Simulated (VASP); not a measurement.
Ge3P4:

```
Ge P
1.0
     5.25327   -0.01560   -0.01464
    -0.03121   10.36560    0.05199
    -0.01464    0.02600    5.23746
Ge P
6 8
Cartesian
  5.2096 0.1085 2.4915
  5.1976 5.4842 2.7528
  2.8666 10.2733 5.2343
  2.5259 5.1526 5.0282
  5.1551 2.2917 5.2029
  0.0201 7.5369 0.2862
  3.9231 1.2213 1.4348
  3.9075 6.6469 1.3903
  1.3248 3.6436 1.4036
  1.7085 8.9559 1.3561
  1.4386 1.2949 3.8411
  1.6804 6.5321 3.7795
  3.6236 3.7809 3.9697
  3.6315 8.7148 3.6530
```

The cell was built by a generator and needn't be a form met in nature.

| Property | Result |
| --- | --- |
| Program | VASP 6.6.1 |
| Task | relaxation of cell and atoms |
| Functional | PBE |
| Potentials or basis | VASP PAW PBE potentials, release 64 (Ge_d, P) |
| Cutoff | 520 eV |
| k mesh | 4 × 2 × 4 |
| Occupations | gaussian, width 0.15 eV |
| Spin | no spin polarisation |

At the start: pressure 8.7 GPa; volume 20.37 Å³/atom.

Question: Where does the relaxation end?

Answer: Over 51 steps the energy falls by 420.0 meV/atom and the volume is 20.79 Å³/atom (+2.1 %); space group P-43m (No. 215, to 0.05 Å).

The path:
```
step  energy change (eV)  largest force (eV/Å)  pressure (GPa)  volume (Å³)
   1              0.0000                8.1096            8.72       285.18
   3             -4.3237                2.2418           -4.14       312.14
   5             -5.3781                1.0421           -0.35       285.40
   7             -5.5646                0.7423            2.71       279.81
   9             -5.7199                0.7752            0.30       288.46
  11             -5.7968                0.3248           -0.47       291.67
  13             -5.8329                0.3381            0.24       289.51
  15             -5.8511                0.2511            0.58       290.51
  17             -5.8507                0.2975           -0.42       295.05
  19             -5.8523                0.3020           -0.38       294.48
  21             -5.8534                0.3145           -0.23       293.89
  23             -5.8662                0.1409           -0.45       293.88
  25             -5.8694                0.0947           -0.66       293.24
  27             -5.8719                0.1048            0.32       291.15
  29             -5.8734                0.0839            0.12       291.17
  31             -5.8755                0.1042            0.08       290.78
  33             -5.8777                0.0524           -0.02       290.97
  35             -5.8779                0.0535           -0.09       291.03
  37             -5.8784                0.0384            0.17       290.71
  39             -5.8788                0.0401           -0.02       290.87
  41             -5.8791                0.0817           -0.07       291.36
  43             -5.8792                0.0680           -0.03       291.23
  45             -5.8797                0.0526           -0.04       291.29
  47             -5.8799                0.0365            0.02       291.39
  49             -5.8799                0.0348           -0.02       291.37
  51             -5.8801                0.0241            0.15       291.07
```

Final structure:
```yaml
crystal:
  lattice:
    - [5.26257, -0.00074, 0.00144]
    - [-0.00033, 10.51075, -0.00159]
    - [0.00138, -0.00134, 5.26217]
  atoms:
    - { symbol: Ge, position: [0.00860, 0.99310, 0.49531] }
    - { symbol: Ge, position: [0.00586, 0.49303, 0.49616] }
    - { symbol: Ge, position: [0.50832, 0.99331, 0.99530] }
    - { symbol: Ge, position: [0.50597, 0.49306, 0.99633] }
    - { symbol: Ge, position: [0.00697, 0.24294, 0.99472] }
    - { symbol: Ge, position: [0.00648, 0.74300, 0.99639] }
    - { symbol: P, position: [0.72864, 0.13279, 0.27502] }
    - { symbol: P, position: [0.72660, 0.63293, 0.27599] }
    - { symbol: P, position: [0.28481, 0.35325, 0.27498] }
    - { symbol: P, position: [0.28718, 0.85344, 0.27391] }
    - { symbol: P, position: [0.28790, 0.13295, 0.71592] }
    - { symbol: P, position: [0.28566, 0.63287, 0.71680] }
    - { symbol: P, position: [0.72668, 0.35316, 0.71656] }
    - { symbol: P, position: [0.72904, 0.85351, 0.71626] }
```

Timing: the PBE cell relaxation behind this (14 atoms in its input) took 34 min of wall time on 4 MPI ranks of Intel Xeon Platinum 8259CL (Skylake/Cascade Lake). Command: `mpirun -np 4 vasp_std > vasp.out`. The host was shared, so the time is rough.
